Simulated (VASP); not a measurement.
These are PBEsol GGA, VASP's PBE PAW potentials (set 64) (plane waves; VASP 6.6.1) values and carry that method's errors.

Gaps are without spin-orbit coupling.

```yaml
volume_per_atom: 26.44 Å^3/atom
band gap (over mesh and band path): 2.15 eV
smallest direct gap (over mesh and band path): 2.15 eV
hill_bulk_modulus: 7.4 GPa
hill_shear_modulus: 5.0 GPa
```

Problem. Which relaxed crystal gives these values?
(A) Mg2Si, Fm-3m (225)
(B) Cl, Cmce (64)
(C) TePb2S, R-3m (166)
(D) MgSe, Fm-3m (225)

Solution. B, Cl, Cmce (64)
